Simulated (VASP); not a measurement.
# CdH2: band edges, masses and strain, part 8 of 11

Aim: the gap of CdH2, the masses at its band edges and their response to strain. The cell is generated by rule, not measured, and may not be a known phase.

VASP 6.6.1, plane waves and PAW; the level of theory is named at each step.

So far, least gap on mesh and path (eV): step 3 (bands on a dense mesh, PBE) 1.32; step 5 (bands with spin-orbit coupling, PBE, spin-orbit coupling) 1.33; step 8 (bands on the mesh of the strain series, PBE) 1.33; step 10 (bands of the strained cell, strain hydrostatic -0.5 %, PBE) 1.37; step 12 (bands of the strained cell, strain hydrostatic 0.5 %, PBE) 1.29.

## Step 16: Bands of the strained cell, strain along x 0.5 %

Level of this step: PBE; plane waves and PAW (Cd, H); invented cell (VASP).

File INCAR:

```
SYSTEM = CdH2
PREC = Accurate
ENCUT = 400
EDIFF = 1E-06
NELM = 100
ISMEAR = 0
SIGMA = 0.02
LREAL = .FALSE.
ALGO = Normal
GGA = PE
NBANDS = 20
LORBIT = 11
LWAVE = .FALSE.
LCHARG = .FALSE.
KPAR = 4
ISIF = 2
```

File POSCAR:

```
CdH2
1.0
    3.3400175779      0.0000000000      0.0000000000
   -1.6700087884      2.8781493250      0.0000000000
    0.0000000000      0.0000000000      5.6135500000
Cd H
1 2
Direct
    0.0000000000      0.0000000000      0.0000000000
    0.3329395743      0.6658791496      0.1681700327
    0.6670604257      0.3341208504      0.8318299673
```

File KPOINTS:

```
Automatic mesh
0
Gamma
10 10 6
0 0 0
```

File KPOINTS_OPT:

```
Line mode
16
Line-mode
Reciprocal
  0.00000000   0.00000000   0.00000000 GAMMA
  0.66833750  -0.33416875   0.00000000 X

  0.66833750  -0.33416875   0.00000000 X
  0.50000000   0.00000000   0.00000000 S

  0.50000000   0.00000000   0.00000000 S
  0.50000000   0.00000000   0.50000000 R

  0.50000000   0.00000000   0.50000000 R
  0.66833750  -0.33416875   0.50000000 A

  0.66833750  -0.33416875   0.50000000 A
  0.00000000   0.00000000   0.50000000 Z

  0.00000000   0.00000000   0.50000000 Z
  0.00000000   0.00000000   0.00000000 GAMMA

  0.00000000   0.00000000   0.00000000 GAMMA
  0.00000000   0.50000000   0.00000000 Y

  0.00000000   0.50000000   0.00000000 Y
  0.33166250   0.33416875   0.00000000 X1

  0.33166250   0.33416875   0.00000000 X1
  0.33166250   0.33416875   0.50000000 A1

  0.33166250   0.33416875   0.50000000 A1
  0.00000000   0.50000000   0.50000000 T

  0.00000000   0.50000000   0.50000000 T
  0.00000000   0.50000000   0.00000000 Y

  0.00000000   0.00000000   0.50000000 Z
  0.00000000   0.50000000   0.50000000 T
```

Potentials, in the order of the species: Cd and H (PBE family, release 64).

The run is started by

```
> mpirun -np 4 vasp_std
```

The program printed:

```text
[... set-up lines as in an earlier step ...]
 entering main loop
       N       E                     dE             d eps       ncg     rms          rms(c)
DAV:   1     0.679806541845E+02    0.67981E+02   -0.56638E+03  7264   0.494E+02
DAV:   2    -0.476108818802E+01   -0.72742E+02   -0.67820E+02  7816   0.158E+02
DAV:   3    -0.685546238648E+01   -0.20944E+01   -0.20878E+01  8280   0.288E+01
DAV:   4    -0.686140284321E+01   -0.59405E-02   -0.59402E-02  7732   0.153E+00
[...]
DAV:  10    -0.622009686582E+01   -0.26848E-03   -0.24544E-04  7512   0.106E-01    0.212E-02
DAV:  11    -0.622011168680E+01   -0.14821E-04   -0.15471E-05  7832   0.212E-02    0.985E-03
DAV:  12    -0.622011189536E+01   -0.20857E-06   -0.10040E-06  7720   0.745E-03
   1 F= -.62201119E+01 E0= -.62201119E+01  d E =-.683285E-20
 Start KPOINTS_OPT (optional k-point list driver)
k-point batch [1-172\192]
       N       E                     dE             ncg
DAV:   1    -0.640773512377E+04   -0.72473E+05     7168
DAV:   2    -0.192177088815E+05   -0.12810E+05     7932
DAV:   3    -0.195925786249E+05   -0.37487E+03     8352
DAV:   4    -0.195936726231E+05   -0.10940E+01     7660
DAV:   5    -0.195936805190E+05   -0.78959E-02     8104
DAV:   6    -0.195936806162E+05   -0.97253E-04     7956
DAV:   7    -0.195936806175E+05   -0.12064E-05     6116
DAV:   8    -0.195936806176E+05   -0.11810E-06     4924
k-point batch [173-192\192]
       N       E                     dE             ncg
DAV:   1     0.577314745773E+05   -0.73747E+04      856
DAV:   2     0.562578285532E+05   -0.14736E+04      944
DAV:   3     0.562164325374E+05   -0.41396E+02      960
DAV:   4     0.562163180552E+05   -0.11448E+00      928
DAV:   5     0.562163172661E+05   -0.78914E-03      944
DAV:   6     0.562163172570E+05   -0.91000E-05      944
DAV:   7     0.562163172569E+05   -0.10645E-06      724
```

It took 39 s on 4 MPI ranks of AMD EPYC 7R43, shared host; peak memory 1.1 GiB; 2.5 min of CPU time.

From OUTCAR (step 16):

```text
  Total       -1.6189288     -1.6147545     -0.2313487     -0.0000000     -0.0023918     -0.0000000
  in kB      -48.0660744    -47.9421385     -6.8687529     -0.0000000     -0.0710124     -0.0000000
  external PRESSURE =     -34.2923219 kB  Pullay stress =       0.0000000 kB

 POSITION                                       TOTAL-FORCE (eV/Angst)
 -----------------------------------------------------------------------------------
      0.00000      0.00000      0.00000         0.000000      0.000000      0.000000
     -0.00000      1.91650      0.94403        -0.000000     -0.001248      0.000649
      1.67001      0.96165      4.66952         0.000000      0.001248     -0.000649
 -----------------------------------------------------------------------------------
    total drift:                                0.000000      0.000000     -0.000000

  FREE ENERGIE OF THE ION-ELECTRON SYSTEM (eV)
  ---------------------------------------------------
  free  energy   TOTEN  =        -6.2201118954 eV

  energy  without entropy=       -6.2201118954  energy(sigma->0) =       -6.22011190

[... 2 parts as in an earlier step ...]

[... 1 further part left out ...]
[key lines of the parts left out:]
E-fermi :  -2.1495
```

The electronic bands at the labelled points (eV, zero at the valence-band top; v1 is the highest filled band, c1 the lowest empty one):

```
          point     v4     v3     v2     v1    c1    c2     c3     c4
              Γ  -7.13  -7.13  -6.24  -1.88  4.89  8.76   9.93  13.06
0.53 of the way  -7.23  -7.09  -4.89  -0.29  4.68  5.73   6.43   9.35
              X  -7.31  -7.16  -1.22  -1.18  1.32  6.73   6.74   6.81
0.53 of the way  -7.13  -7.08  -2.62  -0.91  2.73  5.30   6.96   8.94
              S  -7.12  -6.91  -3.16  -1.04  3.43  4.87   8.48   8.71
0.47 of the way  -7.12  -6.91  -3.13  -1.01  3.29  4.48   8.53   9.01
              R  -7.12  -6.91  -3.10  -0.97  3.13  4.08   8.59   9.50
0.53 of the way  -7.13  -7.12  -2.42  -0.82  2.50  4.62   6.22   8.47
              A  -7.32  -7.16  -1.18  -1.13  1.46  5.83   6.05   6.05
0.53 of the way  -7.21  -7.13  -5.17  -0.92  5.43  5.52   9.01   9.71
              Z  -7.14  -7.13  -6.14  -2.32  6.26  8.66  10.90  11.28
0.53 of the way  -7.14  -7.13  -6.20  -2.08  5.45  8.74  10.06  13.11
              Γ  -7.13  -7.13  -6.24  -1.88  4.89  8.76   9.93  13.06
0.47 of the way  -7.24  -7.16  -5.58  -0.80  5.68  5.77   7.70  10.17
              Y  -7.12  -6.91  -3.14  -0.97  3.41  4.91   8.38   8.73
0.47 of the way  -7.13  -7.08  -2.62  -0.85  2.70  5.34   6.93   8.94
             X1  -7.31  -7.16  -1.22  -1.18  1.32  6.73   6.74   6.81
0.47 of the way  -7.31  -7.16  -1.20  -1.16  1.38  6.31   6.38   6.39
             A1  -7.32  -7.16  -1.18  -1.13  1.46  5.83   6.05   6.05
0.53 of the way  -7.13  -7.08  -2.57  -0.79  2.64  4.53   6.40   8.80
              T  -7.11  -6.91  -3.09  -0.90  3.12  4.13   8.49   9.46
0.53 of the way  -7.12  -6.91  -3.12  -0.94  3.27  4.53   8.43   9.01
              Y  -7.12  -6.91  -3.14  -0.97  3.41  4.91   8.38   8.73
      jump to Z  -7.14  -7.13  -6.14  -2.32  6.26  8.66  10.90  11.28
0.47 of the way  -7.24  -7.16  -5.48  -1.20  5.32  6.87   9.25  10.29
              T  -7.11  -6.91  -3.09  -0.90  3.12  4.13   8.49   9.46
```

Of the projections kept (Cd, H), the largest for each band there; the rest of the weight can lie on other orbitals:

```
point       v4       v3       v2       v1       c1       c2       c3       c4
    Γ  Cd 1.00  Cd 1.00  Cd 0.82   H 0.74  Cd 0.92   H 0.73   H 0.68  Cd 0.96
    X  Cd 1.00  Cd 1.00   H 0.54   H 0.53  Cd 0.98  Cd 0.62  Cd 0.62  Cd 0.96
    S  Cd 1.00  Cd 1.00   H 0.64  Cd 0.72  Cd 0.57  Cd 0.81  Cd 0.93  Cd 0.79
    R  Cd 1.00  Cd 1.00   H 0.64  Cd 0.71  Cd 0.62  Cd 0.84  Cd 0.93  Cd 0.64
    A  Cd 1.00  Cd 1.00   H 0.54   H 0.54  Cd 0.98  Cd 0.96  Cd 0.68  Cd 0.68
    Z  Cd 1.00  Cd 1.00  Cd 0.82   H 0.73   H 1.00  Cd 0.53  Cd 0.75   H 0.62
```

Between step 8 and this run (strain along x 0.5 %) the value for the least gap on mesh and path moves from 1.33 eV to 1.32 eV.

## Step 17: Strained cell, atoms relaxed

INCAR, as its differences from that of step 16:

```diff
@@ -10,3 +10,3 @@
 GGA = PE
-NBANDS = 20
+NBANDS = 13
 LORBIT = 11
@@ -15,2 +15,5 @@
 KPAR = 4
+IBRION = 2
+NSW = 30
 ISIF = 2
+EDIFFG = -0.003
```

File POSCAR:

```
CdH2
1.0
    3.3234005750      0.0000000000      0.0000000000
   -1.6617002870      2.8637585784      0.0000000000
    0.0000000000      0.0000000000      5.6135500000
Cd H
1 2
Direct
    0.0000000000      0.0000000000      0.0000000000
    0.3333333330      0.6666666670      0.1689367842
    0.6666666670      0.3333333330      0.8310632158
```

KPOINTS is that of step 16.

The run is started by

```
> mpirun -np 4 vasp_std
```

The program printed:

```text
[... set-up lines as in an earlier step ...]
 entering main loop
       N       E                     dE             d eps       ncg     rms          rms(c)
DAV:   1     0.604248494069E+02    0.60425E+02   -0.59873E+03  4704   0.758E+02
DAV:   2    -0.512440306688E+01   -0.65549E+02   -0.62595E+02  5157   0.214E+02
DAV:   3    -0.686795380155E+01   -0.17436E+01   -0.17418E+01  5227   0.384E+01
DAV:   4    -0.687245910067E+01   -0.45053E-02   -0.45052E-02  5012   0.200E+00
[...]
DAV:  10    -0.623316820058E+01   -0.32315E-03   -0.30797E-04  4922   0.159E-01    0.196E-02
DAV:  11    -0.623318070776E+01   -0.12507E-04   -0.15161E-05  5297   0.318E-02    0.159E-02
DAV:  12    -0.623318147110E+01   -0.76334E-06   -0.24738E-06  4847   0.157E-02
   1 F= -.62331815E+01 E0= -.62331815E+01  d E =-.623318E+01
[...]
2 F= -.62331966E+01 E0= -.62331966E+01  d E =-.151306E-04
[...]
3 F= -.62332288E+01 E0= -.62332288E+01  d E =-.473525E-04
[...]
4 F= -.62332316E+01 E0= -.62332316E+01  d E =-.501033E-04
[...]
5 F= -.62332401E+01 E0= -.62332401E+01  d E =-.586344E-04
[...]
reached required accuracy - stopping structural energy minimisation
```

Run time: 31 s. Hardware: 4 MPI ranks; peak memory 0.77 GiB; 2 min of CPU time.

Parts of OUTCAR (step 17):

```text
  Total       -1.4939381     -1.4826527     -0.2281009     -0.0000000     -0.0008672     -0.0000000
  in kB      -44.8008748    -44.4624431     -6.8403914     -0.0000000     -0.0260071     -0.0000000
  external PRESSURE =     -32.0345697 kB  Pullay stress =       0.0000000 kB

 POSITION                                       TOTAL-FORCE (eV/Angst)
 -----------------------------------------------------------------------------------
      0.00000      0.00000      0.00000         0.000000      0.000000      0.000000
     -0.00000      1.90702      0.95240        -0.000000     -0.001157     -0.000964
      1.66170      0.95673      4.66115         0.000000      0.001157      0.000964
 -----------------------------------------------------------------------------------
    total drift:                                0.000000     -0.000000     -0.000000

  FREE ENERGIE OF THE ION-ELECTRON SYSTEM (eV)
  ---------------------------------------------------
  free  energy   TOTEN  =        -6.2332401055 eV

  energy  without entropy=       -6.2332401055  energy(sigma->0) =       -6.23324011

[... 2 parts as in an earlier step ...]

[... 2 further parts left out ...]
[key lines of the parts left out:]
E-fermi :  -2.1448
```

## Step 18: Bands of the strained cell

INCAR, as its differences from that of step 17:

```diff
@@ -10,3 +10,3 @@
 GGA = PE
-NBANDS = 13
+NBANDS = 20
 LORBIT = 11
@@ -15,5 +15,2 @@
 KPAR = 4
-IBRION = 2
-NSW = 30
 ISIF = 2
-EDIFFG = -0.003
```

File POSCAR:

```
CdH2
1.0
    3.3234005750      0.0000000000      0.0000000000
   -1.6617002870      2.8637585784      0.0000000000
    0.0000000000      0.0000000000      5.6135500000
Cd H
1 2
Direct
    0.0000000000      0.0000000000      0.0000000000
    0.3329581766      0.6659163543      0.1696616574
    0.6670418234      0.3340836457      0.8303383426
```

KPOINTS is that of step 17.

File KPOINTS_OPT:

```
Line mode
16
Line-mode
Reciprocal
  0.00000000   0.00000000   0.00000000 GAMMA
  0.66834592  -0.33417296   0.00000000 X

  0.66834592  -0.33417296   0.00000000 X
  0.50000000   0.00000000   0.00000000 S

  0.50000000   0.00000000   0.00000000 S
  0.50000000   0.00000000   0.50000000 R

  0.50000000   0.00000000   0.50000000 R
  0.66834592  -0.33417296   0.50000000 A

  0.66834592  -0.33417296   0.50000000 A
  0.00000000   0.00000000   0.50000000 Z

  0.00000000   0.00000000   0.50000000 Z
  0.00000000   0.00000000   0.00000000 GAMMA

  0.00000000   0.00000000   0.00000000 GAMMA
  0.00000000   0.50000000   0.00000000 Y

  0.00000000   0.50000000   0.00000000 Y
  0.33165408   0.33417296   0.00000000 X1

  0.33165408   0.33417296   0.00000000 X1
  0.33165408   0.33417296   0.50000000 A1

  0.33165408   0.33417296   0.50000000 A1
  0.00000000   0.50000000   0.50000000 T

  0.00000000   0.50000000   0.50000000 T
  0.00000000   0.50000000   0.00000000 Y

  0.00000000   0.00000000   0.50000000 Z
  0.00000000   0.50000000   0.50000000 T
```

The run is started by

```
> mpirun -np 4 vasp_std
```

The program printed:

```text
[... set-up lines as in an earlier step ...]
 entering main loop
       N       E                     dE             d eps       ncg     rms          rms(c)
DAV:   1     0.686626378283E+02    0.68663E+02   -0.56501E+03  7272   0.493E+02
DAV:   2    -0.476346834754E+01   -0.73426E+02   -0.68360E+02  7920   0.159E+02
DAV:   3    -0.686608251282E+01   -0.21026E+01   -0.20964E+01  8304   0.289E+01
DAV:   4    -0.687194890377E+01   -0.58664E-02   -0.58661E-02  7608   0.152E+00
[...]
DAV:  10    -0.623322507767E+01   -0.26306E-03   -0.23970E-04  7560   0.105E-01    0.211E-02
DAV:  11    -0.623323955598E+01   -0.14478E-04   -0.15248E-05  7812   0.212E-02    0.101E-02
DAV:  12    -0.623323976666E+01   -0.21068E-06   -0.10308E-06  7680   0.755E-03
   1 F= -.62332398E+01 E0= -.62332398E+01  d E =-.843226E-27
 Start KPOINTS_OPT (optional k-point list driver)
k-point batch [1-172\192]
       N       E                     dE             ncg
DAV:   1    -0.656289205885E+04   -0.71882E+05     7256
DAV:   2    -0.191747070294E+05   -0.12612E+05     8032
DAV:   3    -0.195375638222E+05   -0.36286E+03     8296
DAV:   4    -0.195386234160E+05   -0.10596E+01     7804
DAV:   5    -0.195386311405E+05   -0.77246E-02     8048
DAV:   6    -0.195386312360E+05   -0.95478E-04     8008
DAV:   7    -0.195386312372E+05   -0.11787E-05     6196
DAV:   8    -0.195386312373E+05   -0.11480E-06     5012
k-point batch [173-192\192]
       N       E                     dE             ncg
DAV:   1     0.589222723524E+05   -0.71089E+04      848
DAV:   2     0.574383036674E+05   -0.14840E+04      944
DAV:   3     0.573977271537E+05   -0.40577E+02      920
DAV:   4     0.573976151203E+05   -0.11203E+00      928
DAV:   5     0.573976143627E+05   -0.75761E-03      908
DAV:   6     0.573976143540E+05   -0.87385E-05      948
DAV:   7     0.573976143539E+05   -0.10193E-06      688
```

The job ended after 38 s (4 MPI ranks; peak memory 1.1 GiB; 2.5 min of CPU time).

OUTCAR, selected parts (step 18):

```text
  Total       -1.4890165     -1.4826489     -0.2346133     -0.0000000     -0.0023603     -0.0000000
  in kB      -44.6532844    -44.4623291     -7.0356869     -0.0000000     -0.0707803     -0.0000000
  external PRESSURE =     -32.0504335 kB  Pullay stress =       0.0000000 kB

 POSITION                                       TOTAL-FORCE (eV/Angst)
 -----------------------------------------------------------------------------------
      0.00000      0.00000      0.00000        -0.000000      0.000000      0.000000
     -0.00000      1.90702      0.95240        -0.000000     -0.001224     -0.000901
      1.66170      0.95673      4.66115         0.000000      0.001224      0.000901
 -----------------------------------------------------------------------------------
    total drift:                                0.000000     -0.000000     -0.000000

  FREE ENERGIE OF THE ION-ELECTRON SYSTEM (eV)
  ---------------------------------------------------
  free  energy   TOTEN  =        -6.2332397667 eV

  energy  without entropy=       -6.2332397667  energy(sigma->0) =       -6.23323977

[... 2 parts as in an earlier step ...]

[... 1 further part left out ...]
[key lines of the parts left out:]
E-fermi :  -2.1042
```

The run ends at a pressure of -3.21 GPa, with forces up to 0.0015 eV/Å.

## Step 19: Strained cell, atoms relaxed

INCAR, as its differences from that of step 18:

```diff
@@ -10,3 +10,3 @@
 GGA = PE
-NBANDS = 20
+NBANDS = 13
 LORBIT = 11
@@ -15,2 +15,5 @@
 KPAR = 4
+IBRION = 2
+NSW = 30
 ISIF = 2
+EDIFFG = -0.003
```

File POSCAR:

```
CdH2
1.0
    3.3234005750      0.0000000000      0.0000000000
   -1.6617002870      2.8925400716      0.0000000000
    0.0000000000      0.0000000000      5.6135500000
Cd H
1 2
Direct
    0.0000000000      0.0000000000      0.0000000000
    0.3333333330      0.6666666670      0.1689367842
    0.6666666670      0.3333333330      0.8310632158
```

KPOINTS is that of step 18.

The run is started by

```
> mpirun -np 4 vasp_std
```

The program printed:

```text
[... set-up lines as in an earlier step ...]
 entering main loop
       N       E                     dE             d eps       ncg     rms          rms(c)
DAV:   1     0.616700554010E+02    0.61670E+02   -0.60094E+03  4656   0.760E+02
DAV:   2    -0.504029268765E+01   -0.66710E+02   -0.63663E+02  5272   0.216E+02
DAV:   3    -0.685590728729E+01   -0.18156E+01   -0.18139E+01  5152   0.391E+01
DAV:   4    -0.686078402898E+01   -0.48767E-02   -0.48766E-02  5062   0.206E+00
[...]
DAV:  10    -0.622008524760E+01   -0.32900E-03   -0.31772E-04  4907   0.161E-01    0.198E-02
DAV:  11    -0.622009791585E+01   -0.12668E-04   -0.15341E-05  5332   0.316E-02    0.155E-02
DAV:  12    -0.622009868117E+01   -0.76532E-06   -0.23983E-06  4817   0.152E-02
   1 F= -.62200987E+01 E0= -.62200987E+01  d E =-.622010E+01
[...]
2 F= -.62201157E+01 E0= -.62201157E+01  d E =-.170071E-04
[...]
3 F= -.62201516E+01 E0= -.62201516E+01  d E =-.529347E-04
[...]
4 F= -.62201563E+01 E0= -.62201563E+01  d E =-.575985E-04
[...]
5 F= -.62201659E+01 E0= -.62201659E+01  d E =-.672354E-04
[...]
reached required accuracy - stopping structural energy minimisation
```

Run time: 33 s. Hardware: 4 MPI ranks; peak memory 0.75 GiB; 2.1 min of CPU time.

Parts of OUTCAR (step 19):

```text
  Total       -1.6138967     -1.6246597     -0.2467516     -0.0000000      0.0007099      0.0000000
  in kB      -47.9166723    -48.2362259     -7.3260678     -0.0000000      0.0210783      0.0000000
  external PRESSURE =     -34.4929886 kB  Pullay stress =       0.0000000 kB

 POSITION                                       TOTAL-FORCE (eV/Angst)
 -----------------------------------------------------------------------------------
      0.00000      0.00000      0.00000        -0.000000      0.000000      0.000000
     -0.00000      1.93060      0.94405         0.000000      0.001127      0.000911
      1.66170      0.96194      4.66950        -0.000000     -0.001127     -0.000911
 -----------------------------------------------------------------------------------
    total drift:                               -0.000000     -0.000000     -0.000000

  FREE ENERGIE OF THE ION-ELECTRON SYSTEM (eV)
  ---------------------------------------------------
  free  energy   TOTEN  =        -6.2201659166 eV

  energy  without entropy=       -6.2201659166  energy(sigma->0) =       -6.22016592

[... 2 parts as in an earlier step ...]

[... 2 further parts left out ...]
[key lines of the parts left out:]
E-fermi :  -2.1769
```

(Continued in part 9 of 11.)

[Lines on the potential files, build, host, timing and source positions are cut from VASP's logs without a mark.]

[Logs are printed without paths, hosts, clocks, repeated set-up lines and the standing remarks that a program may print on its own settings, such as how far it seeks lower states.]

[Hosts, paths, dates, database ids (printed as entryN), source tags and the programs' standing remarks are cut or masked in the printed files.]

[In band tables of VASP the shares of atoms and orbitals are scaled to a sum of 1 inside the atoms' spheres.]
